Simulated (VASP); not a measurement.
Calculation: r2SCAN+rVV10, VASP's PBE PAW potentials (set 64) (plane waves; VASP).

The input files of a VASP run:

File POSCAR:
```
NaCl
1
    0.0000000000     2.7784484607     2.7784484607
    2.7784484607     0.0000000000     2.7784484607
    2.7784484607     2.7784484607     0.0000000000
Na Cl
1 1
Direct
  0.0000000000   0.0000000000   0.0000000000
  0.5000000000   0.5000000000   0.5000000000
```

INCAR:
```
# general
SYSTEM   = NaCl
PREC     = Accurate
ENCUT    = 520
LREAL    = F
LASPH    = T

# electronic loop
EDIFF    = 1E-6
NELM     = 100
ALGO     = Normal
LMIXTAU  = T

# smearing
ISMEAR   = 0
SIGMA    = 0.05

# functional
METAGGA  = R2SCAN
LUSE_VDW = T
BPARAM   = 11.95
CPARAM   = 0.0093

# ions
IBRION   = 2
NSW      = 60
ISIF     = 3
EDIFFG   = -0.01

# output
LWAVE    = F
LCHARG   = F
```

KPOINTS:
```
Automatic mesh
0
Gamma
7 7 7
0 0 0
```

POTCAR, in this order: Na_pv Cl (PBE.64 set). Program: vasp_std.

Output

### OUTCAR
```
 ion  position               nearest neighbor table
   1  0.000  0.000  0.000-
   2  0.500  0.500  0.500-
  LATTYP: Found a face centered cubic cell.
 ALAT       =     5.5568969214
 Subroutine PRICEL returns:
 Original cell was already a primitive cell.
 Subroutine GETGRP returns: Found 48 space group operations
The static configuration has the point symmetry O_h .
The dynamic configuration has the point symmetry O_h .
 Subroutine INISYM returns: Found 48 space group operations
 Subroutine IBZKPT returns following result:
 Found     20 irreducible k-points:

 Following reciprocal coordinates:
            Coordinates               Weight
  0.000000  0.000000  0.000000      1.000000
  0.142857  0.000000  0.000000      8.000000
  0.285714  0.000000  0.000000      8.000000
  0.428571  0.000000  0.000000      8.000000
  0.142857  0.142857  0.000000      6.000000
  0.285714  0.142857  0.000000     24.000000
  0.428571  0.142857  0.000000     24.000000
 -0.428571  0.142857  0.000000     24.000000
 -0.285714  0.142857  0.000000     24.000000
 -0.142857  0.142857  0.000000     12.000000
  0.285714  0.285714  0.000000      6.000000
  0.428571  0.285714  0.000000     24.000000
 -0.428571  0.285714  0.000000     24.000000
 -0.285714  0.285714  0.000000     12.000000
  0.428571  0.428571  0.000000      6.000000
 -0.428571  0.428571  0.000000     12.000000
  0.428571  0.285714  0.142857     24.000000
 -0.428571  0.285714  0.142857     48.000000
 -0.428571  0.428571  0.142857     24.000000
 -0.285714  0.428571  0.142857     24.000000
   k-points           NKPTS =     20   k-points in BZ     NKDIM =     20   number of bands    NBANDS=     11
   number of dos      NEDOS =    301   number of ions     NIONS =      2
   total plane-waves  NPLWV =  27000
   dimension x,y,z NGX =    30 NGY =   30 NGZ =   30
   dimension x,y,z NGXF=    60 NGYF=   60 NGZF=   60
   ions per type =               1   1
   PREC   = accura    normal or accurate (medium, high low for compatibility)
   ISTART =      0    job   : 0-new  1-cont  2-samecut
   ICHARG =      2    charge: 1-file 2-atom 10-const
   ISPIN  =      1    spin polarized calculation?
   LNONCOLLINEAR =      F non collinear calculations
   LSORBIT =      F    spin-orbit coupling
   INIWAV =      1    electr: 0-lowe 1-rand  2-diag
   ENCUT  =  520.0 eV  38.22 Ry    6.18 a.u.   7.31  7.31  7.31*2*pi/ulx,y,z
   NELM   =    100;   NELMIN=  2; NELMDL= -5     # of ELM steps
   EDIFF  = 0.1E-05   stopping-criterion for ELM
   LREAL  =      F    real-space projection
   NLSPLINE    = F    spline interpolate recip. space projectors
   LMAXMIX     =    2 max onsite mixed and CHGCAR
   VOSKOWN=      0    Vosko Wilk Nusair interpolation
   EDIFFG = -.1E-01   stopping-criterion for IOM
   NSW    =     60    number of steps for IOM
   NBLOCK =      1;   KBLOCK =     60    inner block; outer block
   IBRION =      2    ionic relax: 0-MD 1-quasi-New 2-CG
   NFREE  =      1    steps in history (QN), initial steepest desc. (CG)
   ISIF   =      3    stress and relaxation
   ISYM   =      2    0-nonsym 1-usesym 2-fastsym
   TEIN   =    0.0    initial temperature
   TEBEG  =    0.0;   TEEND  =   0.0 temperature during run
   SMASS  =  -3.00    Nose mass-parameter (am)
   PSTRESS=    0.0 pullay stress
   NELECT =      14.0000    total number of electrons
   EFERMI =   0.00;   METHOD = LEGACY
   ISMEAR =     0;   SIGMA  =   0.05  broadening in eV -4-tet -1-fermi 0-gaus
   IALGO  =     38    algorithm
   LDIAG  =      T    sub-space diagonalisation (order eigenvalues)
   IMIX   =      4    mixing-type and parameters
     AMIX     =   0.40;   BMIX     =  1.00
     AMIX_MAG =   1.60;   BMIX_MAG =  1.00
...
```

File OSZICAR:
```
       N       E                     dE             d eps       ncg     rms          rms(c)
DAV:   1     0.918492568056E+02    0.91849E+02   -0.75556E+03   443   0.132E+03
DAV:   2    -0.664814341286E+01   -0.98497E+02   -0.91132E+02   476   0.297E+02
DAV:   3    -0.152715481008E+02   -0.86234E+01   -0.85567E+01   533   0.852E+01
DAV:   4    -0.154756861451E+02   -0.20414E+00   -0.20394E+00   485   0.145E+01
DAV:   5    -0.154806677830E+02   -0.49816E-02   -0.49813E-02   590   0.219E+00    0.227E+00
DAV:   6    -0.133046192318E+02    0.21760E+01   -0.88999E-01   467   0.116E+01    0.276E+00
DAV:   7    -0.131218047123E+02    0.18281E+00   -0.23075E-01   446   0.706E+00    0.685E-01
DAV:   8    -0.134672615084E+02   -0.34546E+00   -0.28314E-01   440   0.588E+00    0.864E-01
DAV:   9    -0.133101157623E+02    0.15715E+00   -0.48732E-02   440   0.310E+00    0.647E-01
DAV:  10    -0.133279776476E+02   -0.17862E-01   -0.29800E-02   452   0.220E+00    0.276E-01
DAV:  11    -0.133165961889E+02    0.11381E-01   -0.91360E-03   440   0.128E+00    0.177E-01
DAV:  12    -0.133167415529E+02   -0.14536E-03   -0.89564E-05   578   0.115E-01    0.177E-01
DAV:  13    -0.133011840988E+02    0.15557E-01   -0.23866E-03   440   0.563E-01    0.914E-02
DAV:  14    -0.133207152663E+02   -0.19531E-01   -0.48687E-03   440   0.891E-01    0.765E-02
DAV:  15    -0.133206955905E+02    0.19676E-04   -0.50885E-05   524   0.822E-02    0.531E-02
DAV:  16    -0.133207048296E+02   -0.92391E-05   -0.23187E-06   473   0.211E-02    0.520E-02
DAV:  17    -0.133206941657E+02    0.10664E-04   -0.77571E-06   464   0.295E-02    0.359E-02
DAV:  18    -0.133206927877E+02    0.13780E-05   -0.81927E-06   455   0.295E-02    0.166E-02
DAV:  19    -0.133206870145E+02    0.57732E-05   -0.10259E-06   283   0.883E-03    0.941E-03
DAV:  20    -0.133206839602E+02    0.30543E-05   -0.71654E-07   446   0.715E-03    0.334E-03
DAV:  21    -0.133206830245E+02    0.93574E-06   -0.85870E-08   229   0.448E-03
   1 F= -.13320683E+02 E0= -.13320683E+02  d E =-.133207E+02
```

OUTCAR:
```
------------------------ aborting loop because EDIFF is reached ----------------------------------------
  FORCE on cell =-STRESS in cart. coord.  units (eV):
  Direction    XX          YY          ZZ          XY          YZ          ZX
  --------------------------------------------------------------------------------------
  Total       -0.0002499     -0.0002499     -0.0002499     -0.0000000     -0.0000000     -0.0000000
  in kB       -0.0093328     -0.0093328     -0.0093328     -0.0000000     -0.0000000     -0.0000000
  external PRESSURE =      -0.0093328 kB  Pullay stress =       0.0000000 kB
  volume of cell :       42.90
      direct lattice vectors                 reciprocal lattice vectors
     0.000000000  2.778448461  2.778448461    -0.179956550  0.179956550  0.179956550
     2.778448461  0.000000000  2.778448461     0.179956550 -0.179956550  0.179956550
     2.778448461  2.778448461  0.000000000     0.179956550  0.179956550 -0.179956550
  FREE ENERGIE OF THE ION-ELECTRON SYSTEM (eV)
  ---------------------------------------------------
  free  energy   TOTEN  =       -13.3206830245 eV

  energy  without entropy=      -13.3206830245  energy(sigma->0) =      -13.32068302

 reached required accuracy - stopping structural energy minimisation
```
(Selected blocks of OUTCAR.)

OUTCAR:
```
 val. band max:       -0.9061132570   @ k =   0.0000   0.0000   0.0000

 cond. band min:       5.1221823393   @ k =   0.0000   0.0000   0.0000


 Fermi energy:        -0.6384474567

 k-point     1 :       0.0000    0.0000    0.0000
  band No.  band energies     occupation
      1     -22.3031      2.00000
      2     -22.3027      2.00000
      3     -22.3027      2.00000
      4     -14.2399      2.00000
      5      -0.9061      2.00000
      6      -0.9061      2.00000
      7      -0.9061      2.00000
      8       5.1222      0.00000
      9      10.8423      0.00000
     10      10.8424      0.00000
     11      10.8424      0.00000

 k-point     2 :       0.1429    0.0000    0.0000
  band No.  band energies     occupation
      1     -22.3095      2.00000
      2     -22.3034      2.00000
      3     -22.3031      2.00000
      4     -14.1697      2.00000
      5      -1.3970      2.00000
      6      -0.9673      2.00000
      7      -0.9673      2.00000
      8       5.7665      0.00000
      9      10.1926      0.00000
     10      11.1163      0.00000
     11      11.1164      0.00000

 k-point     3 :       0.2857    0.0000    0.0000
  band No.  band energies     occupation
      1     -22.3247      2.00000
      2     -22.3044      2.00000
      3     -22.3040      2.00000
      4     -14.0059      2.00000
      5      -2.2957      2.00000
      6      -1.0989      2.00000
      7      -1.0988      2.00000
      8       6.7850      0.00000
      9       9.9120      0.00000
     10      11.2165      0.00000
     11      11.2169      0.00000

 k-point     4 :       0.4286    0.0000    0.0000
  band No.  band energies     occupation
      1     -22.3367      2.00000
      2     -22.3052      2.00000
      3     -22.3048      2.00000
      4     -13.8680      2.00000
      5      -2.9033      2.00000
      6      -1.1994      2.00000
      7      -1.1994      2.00000
      8       7.0384      0.00000
      9      10.7896      0.00000
...
```

The compound is NaCl in the rock salt structure. It was relaxed first. The start is the result of an earlier pass.
